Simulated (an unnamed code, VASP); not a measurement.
## SnTeS in two plane-wave programs

Wanted: the spread between two codes on one cell, functional and k mesh. The cell is taken from a series of runs on this material, whose earlier steps may have relaxed, scaled, displaced or heated it; both programs get it as it stands.

Main program and level: unnamed code; plane waves, with VASP 6.6.1 beside it; PBE.

## 1. Set-up

The cell holds 3 atoms: 1 Sn, 1 S and 1 Te. Its edges and angles: a = 3.817 Å, b = 3.817 Å, c = 30.000 Å, α = 90.0°, β = 90.0°, γ = 120.0°. Vacuum lies along c.

## 2. The unnamed code: zone-centre phonons, PBE, pair 1

The unnamed code runs on its PAW soft_1 files.

Second derivatives magnify differences that forces hide, and they need a tight electronic threshold.

input.yaml reads:

```yaml
crystal:
  lattice:
    - [3.817189417, 0.0, 0.0]
    - [-1.9085947085, 3.3057830062, 0.0]
    - [0.0, 0.0, 30.0]
  atoms:
    - { symbol: Sn, position: [0.0, 0.0, 0.3378436093] }
    - { symbol: S, position: [0.3333333333, 0.6666666667, 0.3858569715] }
    - { symbol: Te, position: [0.6666666667, 0.3333333333, 0.2729660858] }
  periodic: [true, true, false]
kpoints:
  mp_grid: { grid: [12, 12, 1] }
hamiltonian:
  xc: pbe
  pseudopotentials: { kind: paw, paw: { folder: soft_1 } }
scf:
  occupations: { method: methfessel_paxton, width: 0.2 }
output:
  eigenvalues: true
phonons:
  method: dfpt
```

On the command line:

```bash
> dft run input.yaml --threads 8 --pin off --max-ram 16384MiB --backend cpu --events-out ev --progress --plain --runs-dir out
```

Numbers of over 12 decimals in the logs are rounded to 6 here.

The log of the run:

```text
Engine: dft, aarch64-unknown-linux-gnu
Pseudopotentials: kind: paw
Pseudopotential: Sn, paw, valence charge 14, recommended cutoff 420 eV (normal), soft_1/Sn.paw
Pseudopotential: S, paw, valence charge 6, recommended cutoff 420 eV (normal), soft_1/S.paw
Pseudopotential: Te, paw, valence charge 16, recommended cutoff 420 eV (normal), soft_1/Te.paw
Functional definition: PBE
  parameter kappa = 0.804
  parameter beta = 0.066725
  exchange = pbe_x(kappa = kappa, mu = beta*pi^2/3)
  correlation = pbe_c(beta = beta)
Crystal: 3 atoms, lattice volume = 378.564 Å³
Basis set: ecut = 420 eV, 7397 PW (Γ), exchange–correlation on 54×54×432 points (8 copies of the dense FFT grid, shifted against one another)
Bands: 22, of which v1, the nominal top of the filled ones, is band 18 counted from 1 (17 counted from 0)
Symmetry: 6 space group operations
k-points: 43 of 144 (irreducible under 2 space group operations, time reversal used)
Non-local potential: Sn, projectors of the file, l = 0: 2, l = 1: 2, l = 2: 2, l = 3: 1
Non-local potential: S, projectors of the file, l = 0: 2, l = 1: 2, l = 2: 1
Non-local potential: Te, projectors of the file, l = 0: 2, l = 1: 2, l = 2: 2, l = 3: 1
PAW form: soft (Blöchl's): semilocal exchange-correlation on the pseudo side does not see the compensation charge
PAW one-centre angular grid: Sn, 590 points (default); XC on 64 Gauss nodes
PAW one-centre angular grid: S, 110 points (default); XC on 64 Gauss nodes
PAW one-centre angular grid: Te, 590 points (default); XC on 64 Gauss nodes
Initial density: superposition of atomic densities (neutral atoms: chi_scale 0, normalization atom)
Initial wavefunctions: pseudopotential atomic-orbital guess
Functional: x = pbe(κ = 0.804, μ = 0.219515), c = pbe(β = 0.066725)
SCF iter   1: F=—  HF=-13907.138803 eV  |F-HF|=—  |Δ(HF+E_count)|=         —  Δρ=1.37e-2  dr2=1.57e0  ethr=3.10e-3  ⟨swp⟩=14.6  Hψ=7820  notcnv=0
preconditioner: auto → LDOS  [metal: Δε(μ)=0.019 eV  Ē_g=8.895 eV  σ=0.200 eV  W_gap=0.08  n_scr=16 (ndim 8)  ℏωp=7.6 eV  f_vac=0.750  D(μ)=1.28/eV (n_scr^D=6)  β→1.0]
SCF iter   2: F=—  HF=-13906.910443 eV  |F-HF|=—  |Δ(HF+E_count)|=   2.28e-1  S|Δr|=    0.00e0  Δρ=7.56e-3  dr2=6.21e-1  ethr=3.10e-3  ⟨swp⟩=5.0  Hψ=2587  notcnv=0
SCF iter   3: F=—  HF=-13906.821528 eV  |F-HF|=—  |Δ(HF+E_count)|=   8.89e-2  S|Δr|=    0.00e0  Δρ=1.35e-3  dr2=1.68e-2  ethr=1.72e-3  ⟨swp⟩=2.7  Hψ=1661  notcnv=0
SCF iter   4: F=—  HF=-13906.821625 eV  |F-HF|=—  |Δ(HF+E_count)|=   9.69e-5  S|Δr|=    0.00e0  Δρ=4.90e-4  dr2=2.30e-3  ethr=4.66e-5  ⟨swp⟩=3.1  Hψ=1870  notcnv=0
SCF iter   5: F=—  HF=-13906.821262 eV  |F-HF|=—  |Δ(HF+E_count)|=   3.63e-4  S|Δr|=    0.00e0  Δρ=1.37e-4  dr2=9.36e-5  ethr=6.40e-6  ⟨swp⟩=2.7  Hψ=1678  notcnv=0
SCF iter   6: F=—  HF=-13906.821278 eV  |F-HF|=—  |Δ(HF+E_count)|=   1.65e-5  S|Δr|=    0.00e0  Δρ=3.48e-5  dr2=1.32e-5  ethr=2.60e-7  ⟨swp⟩=3.5  Hψ=1957  notcnv=0
SCF iter   7: F=—  HF=-13906.821280 eV  |F-HF|=—  |Δ(HF+E_count)|=   1.91e-6  S|Δr|=    0.00e0  Δρ=1.10e-5  dr2=1.19e-6  ethr=3.67e-8  ⟨swp⟩=3.0  Hψ=1512  notcnv=0
SCF iter   8: F=—  HF=-13906.821332 eV  |F-HF|=—  |Δ(HF+E_count)|=   5.15e-5  S|Δr|=    0.00e0  Δρ=2.91e-6  dr2=2.67e-8  ethr=3.32e-9  ⟨swp⟩=3.1  Hψ=2067  notcnv=0
SCF iter   9: F=—  HF=-13906.821332 eV  |F-HF|=—  |Δ(HF+E_count)|=   7.11e-8  S|Δr|=    0.00e0  Δρ=8.19e-7  dr2=2.47e-9  ethr=7.42e-11  ⟨swp⟩=3.6  Hψ=2317  notcnv=0
SCF iter  10: F=—  HF=-13906.821332 eV  |F-HF|=—  |Δ(HF+E_count)|=   1.18e-8  S|Δr|=    0.00e0  Δρ=1.81e-7  dr2=1.89e-10  ethr=6.86e-12  ⟨swp⟩=2.9  Hψ=1990  notcnv=0
SCF iter  11: F=-13906.821332 eV  HF=-13906.821332 eV  |F-HF|=5.64e-10  |Δ(HF+E_count)|=   2.45e-9  S|Δr|=    0.00e0  Δρ=4.26e-8  dr2=4.47e-12  ethr=1.00e-12  ⟨swp⟩=13.5  Hψ=8582  notcnv=0
SCF 1 converged in 11 iterations: F = -13906.821332 eV  dr2 = 4.47e-12
  greatest PAW one-centre occupation: 0.998 electrons in one spin orbital (limit 2), on the Te atom at site 2 (counted from 0), in its partial waves of l = 2
DFPT response loops at Γ: preconditioner auto → none (partly filled bands, converged f_vac=0.755); β = 0.50; Broyden in place of MSR1
SCF converged after 11 iterations
Stability not checked: this state was not tested for a lower state beside it, because cold or Methfessel-Paxton smearing, or corrected tetrahedra, fill the levels in a way that the test cannot read (fill_not_monotonic; see scf.lower_state_search)
Free energy (F): -13906.821332 eV
Harris-Foulkes:  -13906.821332 eV  (|F-HF|=5.64e-10)
Internal energy: -13906.820523 eV  (E = F + TS)
E sigma→0 (E₀):  -13906.821130 eV
Entropy (-TS):   -0.000809 eV (-0.270 meV/atom)
Fermi energy:    -5.039683 eV
--- Per-component energies (eV) ---
  E_band       = -854.318849
  E_kinetic    = 444.491089
  E_local      = -57727.138608  (includes V_loc(G=0)·N_el)
  E_nonlocal   = 245.382046
  E_hartree    = 28588.337549
  E_xc         = -335.748728
  E_vxc        = -262.958404  (∫ρ·V_xc dr)
  E_paw        = -9650.385789  (= ΣΔE_a)
  E_vpaw       = -730.770488  (= ΣTr[D̂ρ^β])
  E_aug_tail   = 0.000389  (compensation charges beyond the density's cutoff)
  E_ewald      = 24528.241529
  E_smearing   = -0.000809  (= −TS)
  E_closure    = 0.000000  (closes the sum)
  Σ components = -13906.821332   (vs F -13906.821332, Δ=0.00e0)
--- Band table (eV; the first three rows and the last of 43) ---
  k-point 0: bands = [... 14 lower, -6.9585, -6.9585, -4.6729, -4.6729, -4.5186, -1.9957, -1.3074, -1.3074]
  k-point 1: bands = [... 14 lower, -7.2649, -7.0586, -5.3468, -4.7750, -4.1581, -1.7760 (-1.7760°), -1.3889, -1.1539]
  k-point 2: bands = [... 14 lower, -7.3122, -7.1914, -6.4420, -5.0193, -3.8761, -2.0463, -0.8657, -0.8217]
  k-point 42: bands = [... 14 lower, -9.1820, -8.2575, -7.2164, -6.4552, -4.3387, -1.5684, -0.8787, -0.2350]
  ° read free of the cell's end (the report's vacuum.weakly_bound_levels)
--- Phonons (Γ-DFPT): 6 representative perturbations + reference, on 43 of 144 k-points (Σ response iterations 25) ---
  k mesh reduced under 2 symmetry operations, with k and −k counted as one. Each operation leaves every solved perturbation unchanged. A smaller set is not used because it would not reduce the number of displacements times k-points to solve
  ASR residual: 1.157e-4 → 0.000e0 eV/Å²; symmetrization residual: 1.137e-5 eV/Å²
  ASR residual per site (eV/Å²): 1.16e-4 1.80e-5 9.72e-6
  Γ frequencies (cm⁻¹): 0.00 0.00 0.00 81.02 81.02 135.28 172.52 172.52 295.88
  non-analytic LO–TO correction: not included (Born effective charges unavailable; polar crystals: no LO–TO splitting at Γ)
```

The job ended after 77 s (8 threads of Arm Neoverse N1, shared host; peak memory 1.8 GiB).

(Continued in part 2 of 3.)

[Lines on the potential files, build, host, timing and source positions are cut from VASP's logs without a mark.]

[Logs are printed without paths, hosts, clocks, repeated set-up lines and the standing remarks that a program may print on its own settings, such as how far it seeks lower states.]

[Hosts, paths, dates, database ids (printed as entryN), source tags and the programs' standing remarks are cut or masked in the printed files.]

[VASP runs that did not converge can be left out without a line of their own.]
